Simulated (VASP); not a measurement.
Method: PBEsol GGA, VASP's PBE PAW potentials (set 64) (plane waves; VASP).

VASP ran on this input.

INCAR:
```
! general
SYSTEM   =  MoSe2
PREC     =  Normal
ENCUT    =  400   ! plane-wave cut-off (eV)
LREAL    =  .False.
LASPH    =  .True.   ! aspherical one-centre terms

! electronic loop
EDIFF    =  1E-5
NELM     =  100   ! most electronic steps
NELMIN   =  4
ALGO     =  Fast   ! Davidson, then RMM-DIIS
LMAXMIX  =  4

! smearing
ISMEAR   =  0
SIGMA    =  0.05   ! width (eV)

! functional
GGA      =  PS   ! PBEsol

! ions
IBRION   =  2
NSW      =  20   ! most ionic steps
ISIF     =  2
EDIFFG   =  -0.03

! output
LWAVE    =  .False.
LCHARG   =  .False.
```

### KPOINTS
```
Automatic mesh
0
Gamma
10 10 3
0 0 0
```

### POSCAR
```
MoSe2
1
    3.2715233991     0.0000000000     0.0000000000
   -1.6357616995     2.8332227871     0.0000000000
    0.0000000000     0.0000000000    13.1244264725
Mo Se
2 4
Direct
  0.6666670000   0.3333330000   0.7500000000
  0.3333330000   0.6666670000   0.2500000000
  0.6666670000   0.3333330000   0.3790000000
  0.3333330000   0.6666670000   0.8790000000
  0.3333330000   0.6666670000   0.6210000000
  0.6666670000   0.3333330000   0.1210000000
```

POTCAR, in this order: Mo_sv Se (PBE.64 set). Program: vasp_std.

What VASP printed:

File OUTCAR:
```
 ion  position               nearest neighbor table
   1  0.667  0.333  0.750-   4 2.54   5 2.54   4 2.54   5 2.54   4 2.54   5 2.54
   2  0.333  0.667  0.250-   3 2.54   6 2.54   3 2.54   6 2.54   3 2.54   6 2.54
   3  0.667  0.333  0.379-   2 2.54   2 2.54   2 2.54
   4  0.333  0.667  0.879-   1 2.54   1 2.54   1 2.54
   5  0.333  0.667  0.621-   1 2.54   1 2.54   1 2.54
   6  0.667  0.333  0.121-   2 2.54   2 2.54   2 2.54
  LATTYP: Found a hexagonal cell.
 ALAT       =     3.2715233991
 C/A-ratio  =     4.0117171334
 Subroutine PRICEL returns:
 Original cell was already a primitive cell.
 Subroutine GETGRP returns: Found 24 space group operations
The static configuration has the point symmetry D_3d.
 The point group associated with its full space group is D_6h.
The dynamic configuration has the point symmetry D_3d.
 Subroutine INISYM returns: Found 24 space group operations
 Subroutine IBZKPT returns following result:
 Found     28 irreducible k-points:

 Following reciprocal coordinates:
            Coordinates               Weight
  0.000000  0.000000  0.000000      1.000000
  0.100000 -0.000000  0.000000      6.000000
  0.200000 -0.000000  0.000000      6.000000
  0.300000  0.000000  0.000000      6.000000
  0.400000  0.000000  0.000000      6.000000
  0.500000  0.000000  0.000000      3.000000
  0.100000  0.100000  0.000000      6.000000
  0.200000  0.100000  0.000000     12.000000
  0.300000  0.100000  0.000000     12.000000
  0.400000  0.100000  0.000000     12.000000
  0.200000  0.200000  0.000000      6.000000
  0.300000  0.200000  0.000000     12.000000
  0.400000  0.200000  0.000000      6.000000
  0.300000  0.300000  0.000000      6.000000
  0.000000  0.000000  0.333333      2.000000
  0.100000 -0.000000  0.333333     12.000000
  0.200000 -0.000000  0.333333     12.000000
  0.300000  0.000000  0.333333     12.000000
  0.400000  0.000000  0.333333     12.000000
  0.500000  0.000000  0.333333      6.000000
  0.100000  0.100000  0.333333     12.000000
  0.200000  0.100000  0.333333     24.000000
  0.300000  0.100000  0.333333     24.000000
  0.400000  0.100000  0.333333     24.000000
  0.200000  0.200000  0.333333     12.000000
  0.300000  0.200000  0.333333     24.000000
  0.400000  0.200000  0.333333     12.000000
  0.300000  0.300000  0.333333     12.000000
   k-points           NKPTS =     28   k-points in BZ     NKDIM =     28   number of bands    NBANDS=     31
   number of dos      NEDOS =    301   number of ions     NIONS =      6
   total plane-waves  NPLWV =  16384
   dimension x,y,z NGX =    16 NGY =   16 NGZ =   64
   dimension x,y,z NGXF=    32 NGYF=   32 NGZF=  128
   ions per type =               2   4
   PREC   = normal    normal or accurate (medium, high low for compatibility)
   ISTART =      0    job   : 0-new  1-cont  2-samecut
   ICHARG =      2    charge: 1-file 2-atom 10-const
   ISPIN  =      1    spin polarized calculation?
   LNONCOLLINEAR =      F non collinear calculations
   LSORBIT =      F    spin-orbit coupling
   INIWAV =      1    electr: 0-lowe 1-rand  2-diag
   ENCUT  =  400.0 eV  29.40 Ry    5.42 a.u.   5.34  5.34 21.40*2*pi/ulx,y,z
   NELM   =    100;   NELMIN=  4; NELMDL= -5     # of ELM steps
   EDIFF  = 0.1E-04   stopping-criterion for ELM
   LREAL  =      F    real-space projection
   NLSPLINE    = F    spline interpolate recip. space projectors
   LMAXMIX     =    4 max onsite mixed and CHGCAR
   VOSKOWN=      0    Vosko Wilk Nusair interpolation
   EDIFFG = -.3E-01   stopping-criterion for IOM
   NSW    =     20    number of steps for IOM
   NBLOCK =      1;   KBLOCK =     20    inner block; outer block
   IBRION =      2    ionic relax: 0-MD 1-quasi-New 2-CG
   NFREE  =      1    steps in history (QN), initial steepest desc. (CG)
...
```

### OSZICAR
```
       N       E                     dE             d eps       ncg     rms          rms(c)
DAV:   1     0.373014526750E+03    0.37301E+03   -0.25787E+04  2016   0.128E+03
DAV:   2    -0.252410857217E+02   -0.39826E+03   -0.38892E+03  2194   0.347E+02
DAV:   3    -0.450124641160E+02   -0.19771E+02   -0.19637E+02  2189   0.672E+01
DAV:   4    -0.453981640765E+02   -0.38570E+00   -0.38444E+00  2130   0.916E+00
DAV:   5    -0.454080381811E+02   -0.98741E-02   -0.98651E-02  2259   0.123E+00    0.262E+01
RMM:   6    -0.438356671778E+02    0.15724E+01   -0.14566E+01  1833   0.169E+01    0.706E+00
RMM:   7    -0.433082860491E+02    0.52738E+00   -0.26038E+00  1753   0.692E+00    0.527E+00
RMM:   8    -0.432272014342E+02    0.81085E-01   -0.71691E-01  1758   0.407E+00    0.705E-01
RMM:   9    -0.432401079196E+02   -0.12906E-01   -0.20691E-01  1969   0.142E+00    0.645E-01
RMM:  10    -0.432359885115E+02    0.41194E-02   -0.54785E-02  1775   0.103E+00    0.224E-01
RMM:  11    -0.432353881007E+02    0.60041E-03   -0.85968E-03  1872   0.380E-01    0.526E-02
RMM:  12    -0.432356008649E+02   -0.21276E-03   -0.22145E-03  1986   0.127E-01    0.205E-02
RMM:  13    -0.432356345220E+02   -0.33657E-04   -0.42196E-04  1677   0.501E-02    0.655E-03
RMM:  14    -0.432356414302E+02   -0.69082E-05   -0.93476E-05  1300   0.223E-02
   1 F= -.43235641E+02 E0= -.43235641E+02  d E =-.432356E+02
       N       E                     dE             d eps       ncg     rms          rms(c)
DAV:   1    -0.432526463709E+02   -0.17012E-01   -0.16146E+00  1939   0.483E+00    0.102E+00
RMM:   2    -0.432573333481E+02   -0.46870E-02   -0.63904E-02  1739   0.101E+00    0.428E-01
RMM:   3    -0.432580129644E+02   -0.67962E-03   -0.74072E-03  1774   0.379E-01    0.208E-01
RMM:   4    -0.432581024927E+02   -0.89528E-04   -0.12401E-03  1634   0.151E-01    0.379E-02
RMM:   5    -0.432581109556E+02   -0.84629E-05   -0.31823E-04  1654   0.782E-02    0.356E-02
RMM:   6    -0.432581111104E+02   -0.15486E-06   -0.58291E-05  1336   0.286E-02
   2 F= -.43258111E+02 E0= -.43258111E+02  d E =-.224697E-01
       N       E                     dE             d eps       ncg     rms          rms(c)
DAV:   1    -0.432588275187E+02   -0.71656E-03   -0.10420E-01  2114   0.123E+00    0.260E-01
RMM:   2    -0.432591189192E+02   -0.29140E-03   -0.40341E-03  1682   0.255E-01    0.114E-01
RMM:   3    -0.432591644314E+02   -0.45512E-04   -0.47678E-04  1558   0.959E-02    0.523E-02
RMM:   4    -0.432591725249E+02   -0.80935E-05   -0.79276E-05  1489   0.379E-02
   3 F= -.43259173E+02 E0= -.43259173E+02  d E =-.235311E-01
```

File OUTCAR:
```
------------------------ aborting loop because EDIFF is reached ----------------------------------------
  FORCE on cell =-STRESS in cart. coord.  units (eV):
  Direction    XX          YY          ZZ          XY          YZ          ZX
  --------------------------------------------------------------------------------------
  Total       -0.2365981     -0.2365982     -0.2595792     -0.0000000      0.0000000      0.0000000
  in kB       -3.1160959     -3.1160968     -3.4187658     -0.0000000      0.0000000      0.0000000
  external PRESSURE =      -3.2169862 kB  Pullay stress =       0.0000000 kB
  volume of cell :      121.65
      direct lattice vectors                 reciprocal lattice vectors
     3.271523399  0.000000000  0.000000000     0.305667996  0.176477474  0.000000000
    -1.635761699  2.833222787  0.000000000     0.000000000  0.352954947  0.000000000
     0.000000000  0.000000000 13.124426472     0.000000000  0.000000000  0.076193806
  FREE ENERGIE OF THE ION-ELECTRON SYSTEM (eV)
  ---------------------------------------------------
  free  energy   TOTEN  =       -43.2591725249 eV

  energy  without entropy=      -43.2591725249  energy(sigma->0) =      -43.25917252

 reached required accuracy - stopping structural energy minimisation
```
(Selected blocks of OUTCAR.)

File CONTCAR:
```
MoSe2
   1.00000000000000
     3.2715233990999999    0.0000000000000000    0.0000000000000000
    -1.6357616994999999    2.8332227871000000    0.0000000000000000
     0.0000000000000000    0.0000000000000000   13.1244264724999997
  Mo              Se
     2     4
Direct
     0.6666669999999968    0.3333330000000032    0.7500000000000000
     0.3333330000000032    0.6666669999999968    0.2500000000000000
     0.6666669999999968    0.3333330000000032    0.3769867020973630
     0.3333330000000032    0.6666669999999968    0.8769867020973630
     0.3333330000000032    0.6666669999999968    0.6230132979026370
     0.6666669999999968    0.3333330000000032    0.1230132979026370
```

Without a dispersion term in the relaxation, distances and binding between the weakly bound layers, chains or molecules are unreliable, and so is what depends on them.

The compound is MoSe2 in the 2H layered structure. This run relaxes the ions in a fixed cell. Symmetry was kept, so distortions that lower it aren't found.
